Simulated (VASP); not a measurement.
# What spin-orbit coupling changes in LaPt, part 2 of 3

Aim: run bands, DOS and a relaxation of LaPt twice, without and with spin-orbit coupling. All runs use PBEsol. The start is a computed cell from the Materials Project.

VASP 6.6.1, plane waves and PAW; the level of theory is named at each step.

Still holding for the runs below: The k-mesh is coarse for a metal.

So far. Step 2 (Reference run): The pressure is -3.54 GPa and the largest force 0.106 eV/Å, so the cell is not at a minimum at these settings. Step 3 (Band structure (PBEsol)): There is no gap at this level.

**4. Bands along the symmetry lines (PBEsol + SOC)**

This step: PBEsol, spin-orbit coupling; plane waves and PAW (La, Pt) (VASP 6.6.1).

The mesh alone shows little of the dispersion and can miss band extrema, so KPOINTS_OPT adds a path through the symmetry points after the self-consistent cycle. Spin-orbit coupling needs spinors and the noncollinear program, where each band holds one electron.

INCAR reads:

```
SYSTEM = LaPt
PREC = Accurate
ENCUT = 400
EDIFF = 1E-06
NELM = 100
ISMEAR = -1
SIGMA = 0.05
LREAL = .FALSE.
ALGO = Normal
GGA = PS
LNONCOLLINEAR = .TRUE.
MAGMOM = 0 0 0 0 0 0 0 0 0 0 0 0
NBANDS = 54
GGA_COMPAT = .FALSE.
LASPH = .TRUE.
LSORBIT = .TRUE.
LMAXMIX = 6
LORBIT = 11
LWAVE = .FALSE.
LCHARG = .FALSE.
KPAR = 4
```

POSCAR reads:

```
LaPt
1.0
    1.9925069700     -5.5829149300      0.0000000000
    1.9925069700      5.5829149300      0.0000000000
    0.0000000000      0.0000000000      4.5463146600
La Pt
2 2
Direct
    0.8643817200      0.1356182800      0.7500000000
    0.1356182800      0.8643817200      0.2500000000
    0.5911960200      0.4088039800      0.7500000000
    0.4088039800      0.5911960200      0.2500000000
```

KPOINTS reads:

```
Automatic mesh
0
Gamma
7 7 6
0 0 0
```

KPOINTS_OPT reads:

```
Line mode
16
Line-mode
Reciprocal
  0.00000000   0.00000000   0.00000000 GAMMA
  0.28184327   0.28184327   0.00000000 X

  0.28184327   0.28184327   0.00000000 X
  0.00000000   0.50000000   0.00000000 S

  0.00000000   0.50000000   0.00000000 S
  0.00000000   0.50000000   0.50000000 R

  0.00000000   0.50000000   0.50000000 R
  0.28184327   0.28184327   0.50000000 A

  0.28184327   0.28184327   0.50000000 A
  0.00000000   0.00000000   0.50000000 Z

  0.00000000   0.00000000   0.50000000 Z
  0.00000000   0.00000000   0.00000000 GAMMA

  0.00000000   0.00000000   0.00000000 GAMMA
 -0.50000000   0.50000000   0.00000000 Y

 -0.50000000   0.50000000   0.00000000 Y
 -0.28184327   0.71815673   0.00000000 X1

 -0.28184327   0.71815673   0.00000000 X1
 -0.28184327   0.71815673   0.50000000 A1

 -0.28184327   0.71815673   0.50000000 A1
 -0.50000000   0.50000000   0.50000000 T

 -0.50000000   0.50000000   0.50000000 T
 -0.50000000   0.50000000   0.00000000 Y

  0.00000000   0.00000000   0.50000000 Z
 -0.50000000   0.50000000   0.50000000 T
```

PAW data sets: La and Pt (PBE family, release 64).

Started as:

```sh
mpirun -np 4 vasp_ncl
```

The program printed:

```text
[... set-up lines as in an earlier step ...]
 entering main loop
       N       E                     dE             d eps       ncg     rms          rms(c)
DAV:   1     0.441150040406E+03    0.44115E+03   -0.12898E+04  6920   0.186E+03
DAV:   2     0.101929515691E+03   -0.33922E+03   -0.32264E+03  8560   0.366E+02
DAV:   3     0.117304123912E+01   -0.10076E+03   -0.97261E+02 10544   0.199E+02
DAV:   4    -0.266805221162E+02   -0.27854E+02   -0.26211E+02 12934   0.987E+01
DAV:   5    -0.311500846027E+02   -0.44696E+01   -0.43129E+01 13352   0.462E+01    0.114E+01
DAV:   6    -0.309925793527E+02    0.15751E+00   -0.33340E+01 12752   0.367E+01    0.701E+00
DAV:   7    -0.302916389118E+02    0.70094E+00   -0.56700E+00 11824   0.202E+01    0.307E+00
DAV:   8    -0.302974670951E+02   -0.58282E-02   -0.11707E+00 12560   0.790E+00    0.198E+00
DAV:   9    -0.302728754092E+02    0.24592E-01   -0.11860E-01 12984   0.288E+00    0.608E-01
DAV:  10    -0.302675140918E+02    0.53613E-02   -0.36823E-02 13040   0.164E+00    0.202E-01
DAV:  11    -0.302677130608E+02   -0.19897E-03   -0.37920E-03 12784   0.633E-01    0.102E-01
DAV:  12    -0.302677823514E+02   -0.69291E-04   -0.40872E-04 13680   0.176E-01    0.469E-02
DAV:  13    -0.302678193788E+02   -0.37027E-04   -0.21991E-04 13592   0.107E-01    0.187E-02
DAV:  14    -0.302678283236E+02   -0.89448E-05   -0.48127E-05 12568   0.483E-02    0.135E-02
DAV:  15    -0.302678321328E+02   -0.38092E-05   -0.14565E-05 10296   0.256E-02    0.110E-02
DAV:  16    -0.302678356503E+02   -0.35175E-05   -0.19643E-05 12720   0.292E-02    0.275E-03
DAV:  17    -0.302678356045E+02    0.45819E-07   -0.21742E-06  7328   0.148E-02
   1 F= -.30267836E+02 E0= -.30256044E+02  d E =-.235829E-01  mag=    -0.0000    -0.0000    -0.0000
 Start KPOINTS_OPT (optional k-point list driver)
k-point batch [1-64\192]
       N       E                     dE             ncg
DAV:   1     0.292349621663E+05   -0.31299E+05     6912
DAV:   2     0.747065028797E+04   -0.21764E+05     8632
DAV:   3     0.595944761073E+03   -0.68747E+04    10696
DAV:   4    -0.139031679689E+04   -0.19863E+04    13148
DAV:   5    -0.169718906242E+04   -0.30687E+03    13096
DAV:   6    -0.172780778359E+04   -0.30619E+02    13528
DAV:   7    -0.173199649874E+04   -0.41887E+01    13680
DAV:   8    -0.173271717425E+04   -0.72068E+00    13608
DAV:   9    -0.173287927056E+04   -0.16210E+00    13688
DAV:  10    -0.173291880309E+04   -0.39533E-01    13632
DAV:  11    -0.173292933785E+04   -0.10535E-01    13656
DAV:  12    -0.173293211274E+04   -0.27749E-02    10848
DAV:  13    -0.173293287553E+04   -0.76279E-03     7784
DAV:  14    -0.173293308020E+04   -0.20466E-03     7384
DAV:  15    -0.173293313529E+04   -0.55093E-04     7160
DAV:  16    -0.173293315056E+04   -0.15266E-04     6888
DAV:  17    -0.173293315475E+04   -0.41881E-05     6632
DAV:  18    -0.173293315560E+04   -0.85038E-06     5232
[...]
k-point batch [129-192\192]
       N       E                     dE             ncg
DAV:   1     0.296158704246E+05   -0.27233E+05     6920
DAV:   2     0.768790106215E+04   -0.21928E+05     8536
DAV:   3     0.423456355828E+03   -0.72644E+04    10696
DAV:   4    -0.152474383672E+04   -0.19482E+04    12804
DAV:   5    -0.177413491420E+04   -0.24939E+03    13048
DAV:   6    -0.180219116506E+04   -0.28056E+02    13560
DAV:   7    -0.180564162617E+04   -0.34505E+01    13536
DAV:   8    -0.180618210793E+04   -0.54048E+00    13640
DAV:   9    -0.180629378900E+04   -0.11168E+00    13504
DAV:  10    -0.180632012851E+04   -0.26340E-01    13608
DAV:  11    -0.180632684119E+04   -0.67127E-02    13456
DAV:  12    -0.180632854938E+04   -0.17082E-02     9848
DAV:  13    -0.180632900050E+04   -0.45112E-03     7680
DAV:  14    -0.180632911641E+04   -0.11592E-03     7680
DAV:  15    -0.180632914675E+04   -0.30338E-04     7528
DAV:  16    -0.180632915487E+04   -0.81170E-05     7344
DAV:  17    -0.180632915655E+04   -0.16788E-05     6216
DAV:  18    -0.180632915704E+04   -0.49053E-06     5488
```

The job ended after 21 min (4 MPI ranks of AMD EPYC 7R43, shared host; peak memory 3.4 GiB).

Parts of OUTCAR (step 4):

```text
 Found     64 irreducible k-points:

   k-points           NKPTS =     64   k-points in BZ     NKDIM =     64   number of bands    NBANDS=     54

   NELECT =      42.0000    total number of electrons

 E-fermi :   8.9257

 k-point     1 :       0.0000    0.0000    0.0000
  band No.  band energies     occupation
    ...
     36       6.6700      1.00000
     37       6.7849      1.00000
     38       6.7849      1.00000
     39       7.0315      1.00000
     40       7.0315      1.00000
     41      10.1134      0.00000
     42      10.1134      0.00000
     43      10.2420      0.00000
     44      10.2420      0.00000
     45      10.5342      0.00000
    ...

 k-point     2 :       0.1429    0.0000    0.0000
  band No.  band energies     occupation
    ...
     36       6.7378      1.00000
     37       6.7810      1.00000
     38       6.7810      1.00000
     39       7.0040      1.00000
     40       7.0040      1.00000
     41       9.1276      0.01733
     42       9.1276      0.01733
     43       9.9669      0.00000
     44       9.9669      0.00000
     45      10.4965      0.00000
    ...

  Total       -2.3012278     -2.3058093     -2.5074994      0.0000000     -0.0000000      0.0000000
  in kB      -36.4518735    -36.5244453    -39.7192538      0.0000000     -0.0000000      0.0000000
  external PRESSURE =     -37.5651909 kB  Pullay stress =       0.0000000 kB

 POSITION                                       TOTAL-FORCE (eV/Angst)
 -----------------------------------------------------------------------------------
      1.99251     -4.06862      3.40974         0.000000     -0.101721     -0.000000
      1.99251      4.06862      1.13658         0.000000      0.101721     -0.000000
      1.99251     -1.01828      3.40974         0.000000      0.105000     -0.000000
      1.99251      1.01828      1.13658         0.000000     -0.105000      0.000000
 -----------------------------------------------------------------------------------
    total drift:                               -0.000000     -0.000000      0.000000

  FREE ENERGIE OF THE ION-ELECTRON SYSTEM (eV)
  ---------------------------------------------------
  free  energy   TOTEN  =       -30.2678356045 eV

  energy  without entropy=      -30.2442527211  energy(sigma->0) =      -30.25604416

 Spin-Orbit-Coupling matrix elements
 Ion:    1  E_soc:     -0.6055356
 Ion:    2  E_soc:     -0.6055356
 Ion:    3  E_soc:     -0.6364321
 Ion:    4  E_soc:     -0.6364321

 total charge
# of ion       s       p       d       f       tot
--------------------------------------------------
    1        2.077   5.594   0.749   0.161   8.582
    2        2.077   5.594   0.749   0.161   8.582
    3        0.840   0.327   8.088   0.000   9.255
    4        0.840   0.327   8.088   0.000   9.255
--------------------------------------------------
tot          5.834  11.842  17.674   0.323  35.673

 magnetization (x)
# of ion       s       p       d       f       tot
--------------------------------------------------
    1        0.000   0.000   0.000   0.000   0.000
    2        0.000   0.000   0.000   0.000   0.000
    3        0.000   0.000   0.000   0.000   0.000
    4        0.000   0.000   0.000   0.000   0.000
--------------------------------------------------
tot          0.000   0.000   0.000   0.000   0.000

 magnetization (y)
# of ion       s       p       d       f       tot
--------------------------------------------------
    1        0.000   0.000   0.000   0.000   0.000
    2        0.000   0.000   0.000   0.000   0.000
    3        0.000   0.000   0.000   0.000   0.000
    4        0.000   0.000   0.000   0.000   0.000
--------------------------------------------------
tot          0.000   0.000   0.000   0.000   0.000

 magnetization (z)
# of ion       s       p       d       f       tot
--------------------------------------------------
    1        0.000   0.000   0.000   0.000   0.000
    2        0.000   0.000   0.000   0.000   0.000
    3        0.000   0.000   0.000   0.000   0.000
    4        0.000   0.000   0.000   0.000   0.000
--------------------------------------------------
tot          0.000   0.000   0.000   0.000   0.000

[... 8 parts as in an earlier step ...]

[... 5 further parts left out ...]
```

At this level the cell is under a tension of 3.8 GPa, so at these settings it is away from equilibrium.

Numbers from this step:

| Quantity | Value |
| --- | --- |
| SCF cycles | 17 |
| bands | 54 |
| free energy (TOTEN) | -30.27 eV |
| energy at zero smearing | -30.26 eV |
| Fermi energy | 8.926 eV |
| pressure | -3.757 GPa |

On-site spin-orbit energy by atom:

| atom | on-site spin-orbit energy (eV) |
| --- | --- |
| La1 | -0.606 |
| La2 | -0.606 |
| Pt3 | -0.636 |
| Pt4 | -0.636 |

Electronic bands along the path, in eV, zero at the Fermi level; # counts the bands kept:

| point | #25 | #26 | #27 | #28 | #29 | #30 | #31 | #32 |
| --- | --- | --- | --- | --- | --- | --- | --- | --- |
| Γ | 1.19 | 1.19 | 1.32 | 1.32 | 1.61 | 1.61 | 1.74 | 1.74 |
| 0.47 of the way | -0.82 | -0.82 | 0.54 | 0.54 | 1.01 | 1.01 | 1.66 | 1.66 |
| X | -0.96 | -0.96 | -0.67 | -0.67 | -0.35 | -0.35 | 0.71 | 0.71 |
| 0.53 of the way | -0.87 | -0.87 | -0.56 | -0.56 | -0.40 | -0.40 | 0.60 | 0.60 |
| S | -0.87 | -0.87 | -0.37 | -0.37 | -0.36 | -0.36 | 0.44 | 0.44 |
| 0.53 of the way | -0.21 | -0.21 | -0.06 | -0.06 | 0.14 | 0.14 | 1.37 | 1.37 |
| R | 0.71 | 0.71 | 0.71 | 0.71 | 1.12 | 1.12 | 1.12 | 1.12 |
| 0.53 of the way | 0.29 | 0.29 | 0.47 | 0.47 | 1.32 | 1.32 | 1.38 | 1.38 |
| A | 0.08 | 0.08 | 0.25 | 0.25 | 1.43 | 1.43 | 1.45 | 1.45 |
| 0.53 of the way | 0.39 | 0.39 | 0.60 | 0.60 | 0.93 | 0.93 | 0.99 | 0.99 |
| Z | 0.01 | 0.01 | 0.01 | 0.01 | 0.92 | 0.92 | 0.92 | 0.92 |
| 0.47 of the way | 0.10 | 0.10 | 1.00 | 1.00 | 1.32 | 1.32 | 1.37 | 1.37 |
| Γ | 1.19 | 1.19 | 1.32 | 1.32 | 1.61 | 1.61 | 1.74 | 1.74 |
| 0.47 of the way | 0.75 | 0.75 | 1.27 | 1.27 | 1.54 | 1.54 | 1.83 | 1.83 |
| Y | 0.18 | 0.18 | 1.13 | 1.13 | 1.28 | 1.28 | 1.80 | 1.80 |
| 0.47 of the way | 0.08 | 0.08 | 0.43 | 0.43 | 1.19 | 1.19 | 1.64 | 1.64 |
| X1 | -0.96 | -0.96 | -0.67 | -0.67 | -0.35 | -0.35 | 0.71 | 0.71 |
| 0.47 of the way | -1.00 | -1.00 | -0.10 | -0.10 | 0.71 | 0.71 | 0.95 | 0.95 |
| A1 | 0.08 | 0.08 | 0.25 | 0.25 | 1.43 | 1.43 | 1.45 | 1.45 |
| 0.53 of the way | -0.94 | -0.94 | -0.82 | -0.82 | 1.59 | 1.59 | 1.63 | 1.63 |
| T | -0.89 | -0.89 | -0.89 | -0.89 | 1.51 | 1.51 | 1.51 | 1.51 |
| 0.47 of the way | -0.53 | -0.53 | -0.13 | -0.13 | 1.54 | 1.54 | 1.81 | 1.81 |
| Y | 0.18 | 0.18 | 1.13 | 1.13 | 1.28 | 1.28 | 1.80 | 1.80 |
| jump to Z | 0.01 | 0.01 | 0.01 | 0.01 | 0.92 | 0.92 | 0.92 | 0.92 |
| 0.53 of the way | -0.39 | -0.39 | -0.39 | -0.39 | 1.24 | 1.24 | 1.24 | 1.24 |
| T | -0.89 | -0.89 | -0.89 | -0.89 | 1.51 | 1.51 | 1.51 | 1.51 |

Of the projections kept (La, Pt), the largest for each band there; the rest of the weight can lie on other orbitals:

| point | #25 | #26 | #27 | #28 | #29 | #30 | #31 | #32 |
| --- | --- | --- | --- | --- | --- | --- | --- | --- |
| Γ | La 0.62 | La 0.62 | La 0.73 | La 0.73 | La 0.77 | La 0.77 | La 0.82 | La 0.82 |
| X | Pt 0.74 | Pt 0.74 | La 0.55 | La 0.55 | La 0.59 | La 0.59 | La 0.66 | La 0.66 |
| S | Pt 0.51 | Pt 0.51 | La 0.61 | La 0.61 | Pt 0.62 | Pt 0.62 | La 0.56 | La 0.56 |
| R | La 0.53 | La 0.53 | La 0.53 | La 0.53 | La 0.60 | La 0.60 | La 0.60 | La 0.60 |
| A | Pt 0.53 | Pt 0.53 | La 0.56 | La 0.56 | La 0.66 | La 0.66 | La 0.67 | La 0.67 |
| Z | La 0.52 | La 0.52 | La 0.52 | La 0.52 | La 0.71 | La 0.71 | La 0.71 | La 0.71 |

Force by atom:

| atom | x (eV/Å) | y (eV/Å) | z (eV/Å) | size |
| --- | --- | --- | --- | --- |
| La1 | 0.000 | -0.102 | 0.000 | 0.102 |
| La2 | 0.000 | 0.102 | 0.000 | 0.102 |
| Pt3 | 0.000 | 0.105 | 0.000 | 0.105 |
| Pt4 | 0.000 | -0.105 | 0.000 | 0.105 |

There is no gap at this level. Without the coupling there was no gap either. The run took 3.4 times the core time, with 54 spinor bands against 35.

**5. Density of states (PBEsol)**

This step: PBEsol; plane waves and PAW (La, Pt) (VASP 6.6.1).

Here the states are counted by energy and projected on the atoms.

INCAR reads:

```
SYSTEM = LaPt
PREC = Accurate
ENCUT = 400
EDIFF = 1E-06
NELM = 100
ISMEAR = -5
SIGMA = 0.05
LREAL = .FALSE.
ALGO = Normal
GGA = PS
NBANDS = 35
LASPH = .TRUE.
LORBIT = 11
LWAVE = .FALSE.
LCHARG = .FALSE.
KPAR = 4
NEDOS = 2001
```

POSCAR is that of step 4.

KPOINTS is that of step 4.

Started as:

```sh
mpirun -np 4 vasp_std
```

The program printed:

```text
[... set-up lines as in an earlier step ...]
 entering main loop
       N       E                     dE             d eps       ncg     rms          rms(c)
DAV:   1     0.370413421096E+03    0.37041E+03   -0.13200E+04  4720   0.143E+03
DAV:   2     0.489427195722E+02   -0.32147E+03   -0.28407E+03  5146   0.265E+02
DAV:   3    -0.217555337218E+02   -0.70698E+02   -0.64037E+02  5953   0.129E+02
DAV:   4    -0.298071234382E+02   -0.80516E+01   -0.78038E+01  8372   0.514E+01
DAV:   5    -0.302999230513E+02   -0.49280E+00   -0.49153E+00  8044   0.111E+01    0.102E+01
DAV:   6    -0.296388942687E+02    0.66103E+00   -0.17461E+01  8679   0.200E+01    0.420E+00
DAV:   7    -0.290699979699E+02    0.56890E+00   -0.35026E+00  7864   0.101E+01    0.236E+00
DAV:   8    -0.290518515797E+02    0.18146E-01   -0.55183E-01  7880   0.349E+00    0.116E+00
DAV:   9    -0.290258735724E+02    0.25978E-01   -0.13080E-01  8608   0.216E+00    0.189E-01
DAV:  10    -0.290260091930E+02   -0.13562E-03   -0.57069E-03  7784   0.373E-01    0.628E-02
DAV:  11    -0.290260527544E+02   -0.43561E-04   -0.29630E-04  8349   0.955E-02    0.336E-02
DAV:  12    -0.290260586190E+02   -0.58646E-05   -0.28348E-05  7336   0.292E-02    0.505E-03
DAV:  13    -0.290260588486E+02   -0.22964E-06   -0.23762E-06  5722   0.122E-02
   1 F= -.29026059E+02 E0= -.29026059E+02  d E =0.000000E+00
 -----------------------------------------------------------------------------
|                                                                             |
|           W    W    AA    RRRRR   N    N  II  N    N   GGGG   !!!           |
|           W    W   A  A   R    R  NN   N  II  NN   N  G    G  !!!           |
|           W    W  A    A  R    R  N N  N  II  N N  N  G       !!!           |
|           W WW W  AAAAAA  RRRRR   N  N N  II  N  N N  G  GGG   !            |
|           WW  WW  A    A  R   R   N   NN  II  N   NN  G    G                |
|           W    W  A    A  R    R  N    N  II  N    N   GGGG   !!!           |
|                                                                             |
|     Tetrahedron method does not include variations of the Fermi             |
|     occupations, so forces and stress will be inaccurate. We suggest        |
|     using a different smearing scheme ISMEAR = 1 or 2 for metals in         |
|     relaxations.                                                            |
|                                                                             |
 -----------------------------------------------------------------------------
```

Run time: 70 s. Hardware: 4 MPI ranks; peak memory 1.1 GiB.

From OUTCAR (step 5):

```text
   NELECT =      42.0000    total number of electrons

 E-fermi :   8.9462

 k-point     1 :       0.0000    0.0000    0.0000
  band No.  band energies     occupation
    ...
     16       5.7517      2.00000
     17       6.3614      2.00000
     18       6.4811      2.00000
     19       6.6400      2.00000
     20       6.9266      2.00000
     21      10.1422      0.00000
     22      10.2376      0.00000
     23      10.5262      0.00000
     24      10.6811      0.00000
     25      10.7944      0.00000
    ...

  Total       -2.1612266     -2.2483498     -2.2671166      0.0000000      0.0000000      0.0000000
  in kB      -34.2342286    -35.6142754    -35.9115446      0.0000000      0.0000000      0.0000000
  external PRESSURE =     -35.2533495 kB  Pullay stress =       0.0000000 kB

 POSITION                                       TOTAL-FORCE (eV/Angst)
 -----------------------------------------------------------------------------------
      1.99251     -4.06862      3.40974         0.000000     -0.079532     -0.000000
      1.99251      4.06862      1.13658         0.000000      0.079532     -0.000000
      1.99251     -1.01828      3.40974         0.000000      0.068927      0.000000
      1.99251      1.01828      1.13658         0.000000     -0.068927      0.000000
 -----------------------------------------------------------------------------------
    total drift:                               -0.000000     -0.000000     -0.000000

  FREE ENERGIE OF THE ION-ELECTRON SYSTEM (eV)
  ---------------------------------------------------
  free  energy   TOTEN  =       -29.0260588486 eV

  energy  without entropy=      -29.0260588486  energy(sigma->0) =      -29.02605885

[... 9 parts as in an earlier step ...]

[... 8 further parts left out ...]
```

With tetrahedra the forces and stress of a metal are not exact derivatives of the energy.

Numbers from this step:

| Property | Result |
| --- | --- |
| SCF cycles | 13 |
| bands | 35 |
| free energy (TOTEN) | -29.03 eV |
| Fermi energy | 8.946 eV |
| pressure | -3.525 GPa |
| DOS at the Fermi level | 3.607 states/eV/cell |

The density of states has structure finer than the step of the table below, so its rows give means over 0.5 eV, whole bins alone (the curve runs from -12.0 to 2.03 eV). Peaks (eV: height): total -3.78: 14.8, -2.91: 12.5, -2.68: 13.0, -2.21: 11.8; Pt d -3.78: 10.5, -2.91: 9.68, -2.68: 10.6, -2.21: 7.97; La d -3.78: 0.708, 0.23: 0.805, 1.51: 2.26, 1.97: 1.14; La f 1.97: 5.52; Pt s -4.66: 1.13, -2.45: 0.561, -2.21: 0.717, -1.92: 1.11.

States under -12.0 eV and over 2.0 eV are left out. The density of states by energy, zero at the Fermi level; means over each step; values in states/eV/cell:

| energy (eV) | total | Pt d | La d | La f | Pt s | Pt p |
| --- | --- | --- | --- | --- | --- | --- |
| -6.5 | 0 | 0 | 0 | 0 | 0 | 0 |
| -6.0 | 0.0344 | 7.7e-4 | 9.4e-5 | 5.3e-5 | 0.0139 | 2.5e-4 |
| -5.5 | 0.323 | 0.0165 | 0.00384 | 7.4e-4 | 0.127 | 0.00403 |
| -5.0 | 1.37 | 0.248 | 0.0708 | 0.00479 | 0.464 | 0.0204 |
| -4.5 | 4.11 | 1.59 | 0.281 | 0.0210 | 0.896 | 0.0560 |
| -4.0 | 7.20 | 4.85 | 0.357 | 0.0516 | 0.304 | 0.0562 |
| -3.5 | 10.5 | 7.72 | 0.466 | 0.0913 | 0.148 | 0.0717 |
| -3.0 | 8.18 | 6.26 | 0.357 | 0.0756 | 0.113 | 0.0759 |
| -2.5 | 10.3 | 8.11 | 0.305 | 0.142 | 0.288 | 0.0961 |
| -2.0 | 5.53 | 2.90 | 0.329 | 0.101 | 0.686 | 0.164 |
| -1.5 | 0.438 | 0.144 | 0.0307 | 0.0113 | 0.0838 | 0.0196 |
| -1.0 | 0.566 | 0.0874 | 0.0849 | 0.0185 | 0.0385 | 0.0712 |
| -0.5 | 1.85 | 0.206 | 0.365 | 0.0648 | 0.0552 | 0.279 |
| 0.0 | 3.36 | 0.313 | 0.731 | 0.163 | 0.0672 | 0.528 |
| 0.5 | 2.79 | 0.240 | 0.622 | 0.211 | 0.0478 | 0.417 |
| 1.0 | 4.27 | 0.421 | 1.01 | 0.577 | 0.0470 | 0.479 |
| 1.5 | 7.15 | 0.837 | 1.68 | 1.79 | 0.0337 | 0.481 |

Force by atom:

| atom | x (eV/Å) | y (eV/Å) | z (eV/Å) | size |
| --- | --- | --- | --- | --- |
| La1 | 0.0000 | -0.0795 | 0.0000 | 0.0795 |
| La2 | 0.0000 | 0.0795 | 0.0000 | 0.0795 |
| Pt3 | 0.0000 | 0.0689 | 0.0000 | 0.0689 |
| Pt4 | 0.0000 | -0.0689 | 0.0000 | 0.0689 |

Of the states within 0.3 eV of the Fermi level, the largest shares in the PAW spheres are La d 22 %, Pt p 16 % and Pt d 9 %. The rest lies in smaller channels or between the spheres.

(Continued in part 3 of 3.)

[Lines on the potential files, build, host, timing and source positions are cut from VASP's logs without a mark.]

[Logs are printed without paths, hosts, clocks, repeated set-up lines and the standing remarks that a program may print on its own settings, such as how far it seeks lower states.]

[Hosts, paths, dates, database ids (printed as entryN), source tags and the programs' standing remarks are cut or masked in the printed files.]

[A measured line is paired with the nearest computed mode of its activity, which favours agreement.]

[In band tables of VASP the shares of atoms and orbitals are scaled to a sum of 1 inside the atoms' spheres.]
